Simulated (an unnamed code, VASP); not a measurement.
# Cross-check of PtSeS between VASP and the unnamed code, part 2 of 3

Aim: how closely do two programs agree when they are given the same cell, functional and k mesh? The cell is taken from a series of runs on this material, whose earlier steps may have relaxed, scaled, displaced or heated it; both programs get it as it stands.

VASP 6.6.1 and the unnamed code.

So far: Set-up; the unnamed code: zone-centre phonons, PBEsol, pair 1.

## (3) VASP: zone-centre phonons, PBEsol, pair 1

Level of this step: PBEsol; plane waves and PAW (Pt, S, Se) (VASP).

The same cell, functional and mesh now go to VASP, with its own data sets.

Lines of VASP's logs that name or quote its potential files are left out.

Input file INCAR:

```
SYSTEM = PtSeS
PREC = Accurate
ENCUT = 500
EDIFF = 1E-08
NELM = 120
ISMEAR = 0
SIGMA = 0.01
LREAL = .FALSE.
ALGO = Normal
GGA = PS
NBANDS = 17
LASPH = .TRUE.
LORBIT = 11
LWAVE = .FALSE.
LCHARG = .FALSE.
ISIF = 2
IBRION = 8
GGA_COMPAT = .FALSE.
EFERMI = MIDGAP
NELMDL = -8
KPAR = 2
```

Input file POSCAR:

```
PtSeS
1.0
    3.6159816608      0.0000000000      0.0000000000
   -1.8079908304      3.2881085768      0.0000000000
    0.0000000000      0.0000000000     30.0000000000
Pt S Se
1 1 1
Direct
    0.9993843326      0.9987686651      0.3335829903
    0.3293796363      0.6587592725      0.3717991143
    0.6712360313      0.3424720625      0.2912845621
```

Input file KPOINTS:

```
Automatic mesh
0
Gamma
9 9 1
0 0 0
```

Potentials, in the order of the species: Pt, S and Se (PBE family, release 64).

Run with:

```
$ mpirun -np 2 vasp_std
```

Numbers of over 12 decimals in the logs are rounded to 6 here.

Output:

```text
[banner, memory and clock lines left out]
running    2 mpi-ranks, on    1 nodes
 distrk:  each k-point on    1 cores,    2 groups
 distr:  one band on    1 cores,    1 groups

 POSCAR found type information on POSCAR PtS Se
 POSCAR found :  3 types and       3 ions
|                                                                             |
|               ----> ADVICE to this user running VASP <----                  |
|                                                                             |
|     You enforced a specific xc type in the INCAR file but a different       |
|     [... a line on the potential file left out ...]
|     I HOPE YOU KNOW WHAT YOU ARE DOING!                                     |
|                                                                             |

 LDA part: xc-table for (Slater+PW92), standard interpolation
 POSCAR, INCAR and KPOINTS ok, starting setup
 FFT: planning ... GRIDC
 FFT: planning ... GRID_SOFT
 FFT: planning ... GRID
 WAVECAR not read
 entering main loop
       N       E                     dE             d eps       ncg     rms          rms(c)
DAV:   1     0.174499913450E+03    0.17450E+03   -0.65578E+03   850   0.869E+02
DAV:   2     0.350274374597E+01   -0.17100E+03   -0.16291E+03  1438   0.159E+02
DAV:   3    -0.170396164880E+02   -0.20542E+02   -0.20252E+02  1064   0.705E+01
DAV:   4    -0.174038928311E+02   -0.36428E+00   -0.36352E+00  1228   0.112E+01
DAV:   5    -0.174110968158E+02   -0.72040E-02   -0.72025E-02  1214   0.150E+00
DAV:   6    -0.174113321645E+02   -0.23535E-03   -0.23534E-03  1250   0.255E-01
DAV:   7    -0.174113405387E+02   -0.83742E-05   -0.83742E-05  1263   0.415E-02
DAV:   8    -0.174113408510E+02   -0.31235E-06   -0.31226E-06  1266   0.686E-03    0.147E+01
DAV:   9    -0.164966610624E+02    0.91468E+00   -0.65181E+00  1100   0.235E+01    0.850E+00
DAV:  10    -0.163189339923E+02    0.17773E+00   -0.19131E+00  1011   0.136E+01    0.379E+00
DAV:  11    -0.162416582800E+02    0.77276E-01   -0.17970E-01  1132   0.415E+00    0.861E-01
DAV:  12    -0.162374414152E+02    0.42169E-02   -0.35528E-02  1299   0.154E+00    0.223E-01
DAV:  13    -0.162376140542E+02   -0.17264E-03   -0.26118E-03  1116   0.390E-01    0.143E-01
DAV:  14    -0.162377035746E+02   -0.89520E-04   -0.32331E-04  1206   0.106E-01    0.609E-02
[...]
DAV:  24    -0.162377924268E+02   -0.19695E-05   -0.34280E-08   948   0.528E-04    0.389E-04
DAV:  25    -0.162377929374E+02   -0.51059E-06   -0.59707E-09  1026   0.438E-04    0.132E-04
DAV:  26    -0.162377935373E+02   -0.59984E-06   -0.59280E-09   906   0.212E-04    0.637E-05
DAV:  27    -0.162377936636E+02   -0.12630E-06   -0.11776E-09   973   0.124E-04    0.301E-05
DAV:  28    -0.162377938187E+02   -0.15516E-06   -0.11835E-09   851   0.881E-05    0.186E-05
DAV:  29    -0.162377938421E+02   -0.23342E-07    0.31380E-10   964   0.405E-05    0.842E-06
DAV:  30    -0.162377938707E+02   -0.28595E-07    0.19566E-10   818   0.362E-05    0.551E-06
DAV:  31    -0.162377938769E+02   -0.61898E-08    0.40679E-10   952   0.145E-05
   1 F= -.16237794E+02 E0= -.16237794E+02  d E =0.000000E+00
 Linear response reoptimize wavefunctions to high precision
DAV:   1    -0.162377938816E+02   -0.47608E-08    0.41519E-10   875   0.130E-05
DAV:   2    -0.162377938817E+02   -0.39108E-10    0.42543E-10   977   0.237E-06
 Linear response DOF=           9
 Linear response progress:
  Degree of freedom:   1/  9
       N       E                     dE             d eps       ncg     rms          rms(c)
RMM:   1    -0.252880424447E+00   -0.25288E+00   -0.25267E-01  2569   0.335E+00
RMM:   2    -0.244966352475E+00    0.79141E-02   -0.81930E-03  2135   0.545E-01    0.224E-01
RMM:   3    -0.244671245907E+00    0.29511E-03   -0.53891E-04  2142   0.139E-01    0.135E-01
RMM:   4    -0.245150542687E+00   -0.47930E-03   -0.89621E-04  2218   0.162E-01    0.251E-02
RMM:   5    -0.245116706927E+00    0.33836E-04   -0.68733E-05  2253   0.515E-02    0.100E-02
RMM:   6    -0.245129292591E+00   -0.12586E-04   -0.59046E-06  2369   0.143E-02    0.184E-03
[...]
RMM:  10    -0.285926810535E+00   -0.54901E-06    0.12501E-09  1528   0.239E-04    0.125E-04
RMM:  11    -0.285926358080E+00    0.45246E-06    0.71016E-09  1504   0.392E-04    0.703E-05
RMM:  12    -0.285926177272E+00    0.18081E-06    0.75924E-08  1569   0.214E-04    0.432E-05
RMM:  13    -0.285926553710E+00   -0.37644E-06    0.14113E-08  1592   0.183E-04    0.255E-05
RMM:  14    -0.285926562937E+00   -0.92269E-08   -0.95604E-08  1615   0.125E-04    0.140E-05
 first order change of Fermi-energy   0.11011E+01
 force on displaced ion       1 direction 3 :  -0.000   0.448 -17.429
 Linear response progress:
  Degree of freedom:   4/  9
       N       E                     dE             d eps       ncg     rms          rms(c)
RMM:   1    -0.996339348946E-01   -0.99634E-01    0.22026E-02  3368   0.201E+00
RMM:   2    -0.976088625405E-01    0.20251E-02   -0.27587E-03  2298   0.321E-01    0.151E-01
RMM:   3    -0.976435608794E-01   -0.34698E-04   -0.10374E-04  2250   0.649E-02    0.823E-02
RMM:   4    -0.977616226204E-01   -0.11806E-03   -0.40228E-05  2350   0.366E-02    0.103E-02
RMM:   5    -0.977451890925E-01    0.16434E-04   -0.17059E-06  2485   0.754E-03    0.388E-03
RMM:   6    -0.977298560584E-01    0.15333E-04   -0.38607E-07  2470   0.299E-03    0.101E-03
[...]
RMM:  14    -0.987722446651E-01   -0.78273E-09    0.91585E-08  1618   0.263E-05    0.316E-06
 first order change of Fermi-energy  -0.47326E+00
 force on displaced ion       2 direction 2 :  -0.000  -7.298   0.219
 Linear response progress:
  Degree of freedom:   6/  9
       N       E                     dE             d eps       ncg     rms          rms(c)
RMM:   1    -0.140187132757E+00   -0.14019E+00    0.21888E-04  1996   0.191E+00
RMM:   2    -0.137370026840E+00    0.28171E-02   -0.25600E-03  1404   0.309E-01    0.224E-01
RMM:   3    -0.137143528817E+00    0.22650E-03   -0.26229E-04  1429   0.809E-02    0.135E-01
RMM:   4    -0.137057918343E+00    0.85610E-04   -0.10323E-04  1509   0.622E-02    0.240E-02
RMM:   5    -0.137089117997E+00   -0.31200E-04   -0.33482E-05  1512   0.329E-02    0.101E-02
RMM:   6    -0.137104793956E+00   -0.15676E-04   -0.11485E-06  1507   0.601E-03    0.398E-03
RMM:   7    -0.137119192040E+00   -0.14398E-04   -0.54742E-07  1527   0.386E-03    0.764E-04
RMM:   8    -0.137116447301E+00    0.27447E-05   -0.39412E-08  1508   0.107E-03    0.364E-04
RMM:   9    -0.137117707093E+00   -0.12598E-05   -0.21458E-08  1538   0.467E-04    0.169E-04
RMM:  10    -0.137119403813E+00   -0.16967E-05   -0.23500E-08  1520   0.221E-04    0.124E-04
RMM:  11    -0.137122198306E+00   -0.27945E-05   -0.11906E-07  1527   0.358E-04    0.769E-05
RMM:  12    -0.137122768304E+00   -0.57000E-06   -0.15603E-07  1600   0.203E-04    0.545E-05
RMM:  13    -0.137123476742E+00   -0.70844E-06   -0.48827E-07  1574   0.160E-04    0.229E-05
RMM:  14    -0.137123656638E+00   -0.17990E-06   -0.23611E-07  1652   0.124E-04    0.137E-05
RMM:  15    -0.137123706769E+00   -0.50131E-07   -0.18158E-07  1633   0.639E-05    0.803E-06
RMM:  16    -0.137123713084E+00   -0.63150E-08    0.72557E-08  1649   0.557E-05    0.367E-06
 first order change of Fermi-energy  -0.10287E+01
 force on displaced ion       2 direction 3 :  -0.000   0.222  -9.941
 Linear response progress:
  Degree of freedom:   7/  9
       N       E                     dE             d eps       ncg     rms          rms(c)
RMM:   1    -0.750418583837E-01   -0.75042E-01    0.56303E-02  3382   0.149E+00
RMM:   2    -0.743134061225E-01    0.72845E-03   -0.24042E-03  2240   0.248E-01    0.111E-01
RMM:   3    -0.742899984890E-01    0.23408E-04   -0.92663E-05  2316   0.535E-02    0.636E-02
RMM:   4    -0.743133589850E-01   -0.23360E-04   -0.31259E-05  2426   0.343E-02    0.592E-03
RMM:   5    -0.743036325519E-01    0.97264E-05   -0.94267E-07  2495   0.611E-03    0.222E-03
RMM:   6    -0.742971671802E-01    0.64654E-05   -0.15482E-07  2506   0.226E-03    0.380E-04
RMM:   7    -0.742978669562E-01   -0.69978E-06   -0.92311E-09  2536   0.630E-04    0.153E-04
RMM:   8    -0.742981593628E-01   -0.29241E-06   -0.15312E-09  2541   0.250E-04    0.639E-05
RMM:   9    -0.742981494343E-01    0.99286E-08   -0.56364E-10  2538   0.857E-05    0.335E-05
 first order change of Fermi-energy  -0.42836E-03
 force on displaced ion       3 direction 1 :  -9.323  -0.002   0.001
 Linear response progress:
  Degree of freedom:   8/  9
       N       E                     dE             d eps       ncg     rms          rms(c)
RMM:   1    -0.762255138356E-01   -0.76226E-01    0.59386E-02  2062   0.150E+00
RMM:   2    -0.754144458230E-01    0.81107E-03   -0.24209E-03  1362   0.252E-01    0.115E-01
RMM:   3    -0.753961527938E-01    0.18293E-04   -0.10689E-04  1440   0.559E-02    0.654E-02
RMM:   4    -0.754279595585E-01   -0.31807E-04   -0.37720E-05  1483   0.365E-02    0.763E-03
RMM:   5    -0.754201726771E-01    0.77869E-05   -0.23765E-06  1547   0.830E-03    0.398E-03
RMM:   6    -0.754099326640E-01    0.10240E-04   -0.49747E-07  1527   0.360E-03    0.108E-03
RMM:   7    -0.754074691843E-01    0.24635E-05   -0.40882E-08  1551   0.119E-03    0.289E-04
RMM:   8    -0.754087572462E-01   -0.12881E-05   -0.18207E-08  1544   0.558E-04    0.959E-05
RMM:   9    -0.754087105663E-01    0.46680E-07    0.39403E-09  1551   0.162E-04    0.467E-05
RMM:  10    -0.754086497498E-01    0.60816E-07   -0.13786E-10  1543   0.723E-05    0.235E-05
RMM:  11    -0.754086706172E-01   -0.20867E-07   -0.42248E-10  1536   0.586E-05    0.629E-06
RMM:  12    -0.754086886343E-01   -0.18017E-07   -0.54239E-09  1603   0.223E-05    0.386E-06
RMM:  13    -0.754086979847E-01   -0.93504E-08    0.38297E-09  1558   0.217E-05    0.166E-06
 first order change of Fermi-energy   0.69003E+00
 force on displaced ion       3 direction 2 :  -0.000  -8.689   0.194
 Linear response progress:
  Degree of freedom:   9/  9
       N       E                     dE             d eps       ncg     rms          rms(c)
RMM:   1    -0.115971892811E+00   -0.11597E+00    0.48479E-02  1978   0.143E+00
RMM:   2    -0.114920761019E+00    0.10511E-02   -0.21187E-03  1362   0.249E-01    0.170E-01
RMM:   3    -0.114706551721E+00    0.21421E-03   -0.17261E-04  1520   0.630E-02    0.108E-01
RMM:   4    -0.114601433131E+00    0.10512E-03   -0.11870E-04  1542   0.566E-02    0.219E-02
RMM:   5    -0.114607556656E+00   -0.61235E-05   -0.23439E-05  1528   0.238E-02    0.102E-02
RMM:   6    -0.114628831792E+00   -0.21275E-04   -0.20061E-06  1529   0.713E-03    0.328E-03
RMM:   7    -0.114636397549E+00   -0.75658E-05   -0.27110E-07  1540   0.224E-03    0.947E-04
RMM:   8    -0.114636693506E+00   -0.29596E-06    0.14762E-08  1537   0.868E-04    0.549E-04
RMM:   9    -0.114638218650E+00   -0.15251E-05   -0.42860E-08  1518   0.815E-04    0.307E-04
RMM:  10    -0.114641393100E+00   -0.31744E-05   -0.16927E-08  1511   0.449E-04    0.198E-04
RMM:  11    -0.114645708642E+00   -0.43155E-05   -0.73842E-08  1574   0.657E-04    0.901E-05
RMM:  12    -0.114646675312E+00   -0.96667E-06   -0.63154E-08  1634   0.306E-04    0.505E-05
RMM:  13    -0.114647055851E+00   -0.38054E-06   -0.40176E-07  1612   0.198E-04    0.309E-05
RMM:  14    -0.114647175595E+00   -0.11974E-06   -0.18338E-07  1673   0.197E-04    0.164E-05
RMM:  15    -0.114647216991E+00   -0.41396E-07    0.12929E-07  1649   0.779E-05    0.845E-06
RMM:  16    -0.114647249754E+00   -0.32763E-07   -0.95821E-09  1652   0.619E-05    0.379E-06
RMM:  17    -0.114647262853E+00   -0.13099E-07   -0.18989E-08  1603   0.339E-05    0.291E-06
RMM:  18    -0.114647277733E+00   -0.14880E-07    0.32380E-08  1611   0.318E-05    0.135E-06
RMM:  19    -0.114647287406E+00   -0.96727E-08   -0.18004E-08  1554   0.224E-05    0.861E-07
 first order change of Fermi-energy  -0.73071E-01
 force on displaced ion       3 direction 3 :   0.000   0.190 -10.555
 Linear response finished
```

Parts of OUTCAR (step 3):

```text
ion  position               nearest neighbor table
   1  0.999  0.999  0.334-   2 2.42   2 2.42   2 2.45   3 2.48   3 2.48   3 2.50
   2  0.329  0.659  0.372-   1 2.42   1 2.42   1 2.45
   3  0.671  0.342  0.291-   1 2.48   1 2.48   1 2.50

  LATTYP: Found a base centered orthorhombic cell.
 ALAT       =     3.6159816608
 B/A-ratio  =     1.8186533480
 C/A-ratio  =     8.2965022542

 Subroutine GETGRP returns: Found  2 space group operations
 (whereof  2 operations were pure point group operations)

The static configuration has the point symmetry C_1h.

 Found     25 irreducible k-points:

   k-points           NKPTS =     25   k-points in BZ     NKDIM =     25   number of bands    NBANDS=     17

   dimension x,y,z NGX =    28 NGY =   28 NGZ =  224
   dimension x,y,z NGXF=    56 NGYF=   56 NGZF=  448

   ENCUT  =  500.0 eV  36.75 Ry    6.06 a.u.   6.59  6.84 54.70*2*pi/ulx,y,z

   NELECT =      22.0000    total number of electrons

 k-points in reciprocal lattice and weights: Automatic mesh
   0.00000000  0.00000000  0.00000000       0.012
   0.11111111 -0.00000000  0.00000000       0.049
   0.22222222 -0.00000000  0.00000000       0.049
   0.33333333  0.00000000  0.00000000       0.049
   0.44444444 -0.00000000  0.00000000       0.049
   0.00000000  0.11111111  0.00000000       0.025
   0.11111111  0.11111111  0.00000000       0.049
   0.22222222  0.11111111  0.00000000       0.049
   0.33333333  0.11111111  0.00000000       0.049
[...]
0.00000000  0.44444444  0.00000000       0.025
   0.11111111  0.44444444  0.00000000       0.025

 average (electrostatic) potential at core
       1 -78.0880       2 -95.3624       3 -62.0853

  Total       -0.7492266     -2.8886589     -0.0254597      0.0000000      0.0007324      0.0000000
  in kB       -3.3653492    -12.9751749     -0.1143592      0.0000000      0.0032896      0.0000000
  external PRESSURE =      -5.4849611 kB  Pullay stress =       0.0000000 kB

  energy-cutoff  :      500.00
  volume of cell :      356.69
      direct lattice vectors                 reciprocal lattice vectors
     3.615981661  0.000000000  0.000000000     0.276550075  0.152063105  0.000000000
    -1.807990830  3.288108577  0.000000000     0.000000000  0.304126210  0.000000000
     0.000000000  0.000000000 30.000000000     0.000000000  0.000000000  0.033333333

 POSITION                                       TOTAL-FORCE (eV/Angst)
 -----------------------------------------------------------------------------------
      1.80799      3.28406     10.00749        -0.000000     -0.001215      0.021771
      0.00000      2.16607     11.15397        -0.000000      0.000926     -0.012900
      1.80799      1.12609      8.73854         0.000000      0.000289     -0.008871
 -----------------------------------------------------------------------------------
    total drift:                               -0.000000     -0.000040     -0.000023

 Eigenvectors and eigenvalues of the dynamical matrix
 ----------------------------------------------------

   1 f  =    9.297534 THz    58.418128 2PiTHz  310.132348 cm-1    38.451493 meV
             X         Y         Z           dx          dy          dz
      1.807991  3.284060 10.007490    -0.000000   -0.037486    0.371799
      0.000000  2.166072 11.153973     0.000000    0.082510   -0.923846
      1.807991  1.126085  8.738537     0.000000    0.006438    0.004471

   2 f  =    8.597346 THz    54.018718 2PiTHz  286.776593 cm-1    35.555750 meV
             X         Y         Z           dx          dy          dz
      1.807991  3.284060 10.007490    -0.403877    0.000000   -0.000000
      0.000000  2.166072 11.153973     0.913294   -0.000000    0.000000
      1.807991  1.126085  8.738537     0.052697    0.000000    0.000000

   3 f  =    7.990490 THz    50.205729 2PiTHz  266.534057 cm-1    33.045996 meV
             X         Y         Z           dx          dy          dz
      1.807991  3.284060 10.007490     0.000000   -0.401864   -0.024610
      0.000000  2.166072 11.153973     0.000000    0.909477    0.087907
      1.807991  1.126085  8.738537    -0.000000    0.052144   -0.017473

   4 f  =    6.639689 THz    41.718394 2PiTHz  221.476173 cm-1    27.459533 meV
             X         Y         Z           dx          dy          dz
      1.807991  3.284060 10.007490     0.000000    0.035670   -0.470714
      0.000000  2.166072 11.153973     0.000000    0.041986   -0.183563
      1.807991  1.126085  8.738537    -0.000000   -0.082848    0.857225

   5 f  =    6.225792 THz    39.117804 2PiTHz  207.670064 cm-1    25.747795 meV
             X         Y         Z           dx          dy          dz
      1.807991  3.284060 10.007490    -0.446874    0.000000   -0.000000
      0.000000  2.166072 11.153973    -0.247224    0.000000    0.000000
      1.807991  1.126085  8.738537     0.859758   -0.000000   -0.000000

   6 f  =    6.005159 THz    37.731525 2PiTHz  200.310534 cm-1    24.835330 meV
             X         Y         Z           dx          dy          dz
      1.807991  3.284060 10.007490    -0.000000   -0.445524   -0.046847
      0.000000  2.166072 11.153973    -0.000000   -0.244017   -0.016199
      1.807991  1.126085  8.738537     0.000000    0.855833    0.084011

   7 f/i=    0.000542 THz     0.003403 2PiTHz    0.018064 cm-1     0.002240 meV
             X         Y         Z           dx          dy          dz
      1.807991  3.284060 10.007490    -0.000000    0.797660   -0.032819
      0.000000  2.166072 11.153973    -0.000000    0.323356   -0.013260
      1.807991  1.126085  8.738537    -0.000000    0.507436   -0.020848

   8 f/i=    0.000795 THz     0.004996 2PiTHz    0.026521 cm-1     0.003288 meV
             X         Y         Z           dx          dy          dz
      1.807991  3.284060 10.007490     0.798240    0.000000   -0.000000
      0.000000  2.166072 11.153973     0.323687    0.000000   -0.000000
      1.807991  1.126085  8.738537     0.507975    0.000000   -0.000000

   9 f/i=    0.001523 THz     0.009567 2PiTHz    0.050789 cm-1     0.006297 meV
             X         Y         Z           dx          dy          dz
      1.807991  3.284060 10.007490     0.000000   -0.032776   -0.797695
      0.000000  2.166072 11.153973     0.000000   -0.013350   -0.323493
      1.807991  1.126085  8.738537     0.000000   -0.020859   -0.507295

 ELASTIC MODULI CONTR FROM IONIC RELAXATION (kBar)
 Direction    XX          YY          ZZ          XY          YZ          ZX
 --------------------------------------------------------------------------------
 XX        -163.2792    -93.6541   -139.7280      0.0000     70.0084     -0.0000
 YY         -93.6541   -127.3488   -130.7908      0.0000    -41.5821     -0.0000
 ZZ        -139.7280   -130.7908   -155.0542      0.0000      2.4623     -0.0000
 XY           0.0000      0.0000      0.0000    -35.7468      0.0000     65.2331
 YZ          70.0084    -41.5821      2.4623      0.0000   -124.4456     -0.0000
 ZX          -0.0000     -0.0000     -0.0000     65.2331     -0.0000   -120.2667
 --------------------------------------------------------------------------------
```

## (4) Differences

Known differences besides the potentials themselves: fixed occupations in the unnamed code, narrow Gaussian smearing in VASP; the unnamed code cuts the interaction across the vacuum, VASP repeats the sheet without a dipole correction; the data sets hold 40 valence electrons in the unnamed code (on its PAW soft_1 files) and 22 in VASP; the cutoff is 420 eV in the unnamed code and 500 eV in VASP; the unnamed code makes its cores anew for this functional, VASP keeps those of its PBE data sets. Total energies have different zeros and are not compared.

Both answers:

| quantity | unnamed code | VASP | difference |
| --- | --- | --- | --- |
| optical mode 1 (cm⁻¹) | 199.7 | 200.3 | -0.32 % |
| optical mode 2 (cm⁻¹) | 207.0 | 207.7 | -0.32 % |
| optical mode 3 (cm⁻¹) | 220.6 | 221.5 | -0.41 % |
| optical mode 4 (cm⁻¹) | 266.7 | 266.5 | +0.05 % |
| optical mode 5 (cm⁻¹) | 286.8 | 286.8 | +0.01 % |
| optical mode 6 (cm⁻¹) | 309.8 | 310.1 | -0.10 % |

Modes are paired by rising frequency, not by their patterns, so a pair may set unlike modes beside each other; they are those without the splitting of longitudinal modes. Where the cell holds vacuum, a pressure given here is an average over it and none of the material.

(Part 2 of 3 ends here.)

[Lines on the potential files, build, host, timing and source positions are cut from VASP's logs without a mark.]

[Logs are printed without paths, hosts, clocks, repeated set-up lines and the standing remarks that a program may print on its own settings, such as how far it seeks lower states.]

[Hosts, paths, dates, database ids (printed as entryN), source tags and the programs' standing remarks are cut or masked in the printed files.]

[VASP runs that did not converge can be left out without a line of their own.]
